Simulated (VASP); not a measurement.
The input files of a VASP run:

### INCAR
```
# general
SYSTEM       =SiRu
PREC         =Accurate
ENCUT        =300   # plane-wave cut-off (eV)
LREAL        =F   # projection in real space or not
LASPH        =T

# electronic loop
EDIFF        =1E-6
NELM         =100
ALGO         =Normal
LMAXMIX      =4   # l cut-off of mixed one-centre charges

# smearing
ISMEAR       =-1   # Fermi-Dirac
SIGMA        =0.1

# functional
GGA_COMPAT   =F

# spin
MAGMOM       =6*0.0
LSORBIT      =T
LNONCOLLINEAR=T

# ions
ISIF         =2

# output
LWAVE        =F
LCHARG       =F
LORBIT       =11   # lm-projected
```

**POSCAR**
```
SiRu
1.0
  2.9161200000   0.0000000000   0.0000000000
  0.0000000000   2.9161200000   0.0000000000
  0.0000000000   0.0000000000   2.9161200000
Si Ru
1 1
Cart
  1.4580600000   1.4580600000   1.4580600000
  0.0000000000   0.0000000000   0.0000000000
```

KPOINTS:
```
K-points
0
gamma
  8 8 8
0 0 0
```

POTCAR, in this order: Si Ru_pv (LDA.64 set). Program: vasp_ncl.

**Question.** Translate this LDA+SOC calculation to the unnamed code.

**Answer.** One equivalent input (not run):
Unnamed-code input:
```yaml
crystal:
  lattice:
    - [2.9161200, 0.0000000, 0.0000000]
    - [0.0000000, 2.9161200, 0.0000000]
    - [0.0000000, 0.0000000, 2.9161200]
  atoms:
    - { symbol: Si, position: [0.5000000, 0.5000000, 0.5000000] }
    - { symbol: Ru, position: [0.0000000, 0.0000000, 0.0000000] }
kpoints:
  mp_grid: { grid: [8, 8, 8] }
hamiltonian:
  xc: lda
  pseudopotentials: { kind: paw }
magnetization: { noncollinear: true, spin_orbit: true }
scf:
  occupations: { method: fermi_dirac, width: 0.1 }
  max_iter: 100
output: { forces: true, stress: true, eigenvalues: true }
```
The two are equivalent in intent, not identical: each code has its own PAW files, so the cut-off isn't converted (ENCUT is set for VASP's; basis.ecutwfc is left out, and the unnamed code then takes the one that its files recommend); the unnamed code stops its SCF on the density residual and VASP on the energy change (EDIFF); the unnamed code's lda is the Perdew-Wang form, while the LDA potentials of VASP carry Perdew-Zunger's.

The structure comes from a computed database's SiRu entry (Pm-3m); how it stands against other phases isn't given here. The cell was not relaxed at this level. The run is one of a series of settings (GGA_COMPAT = .FALSE., LNONCOLLINEAR = .TRUE., LSORBIT = .TRUE., MAGMOM = 0.0 0.0 0.0 0.0 0.0 0.0, program vasp_ncl against the base run), some of them coarse on purpose.
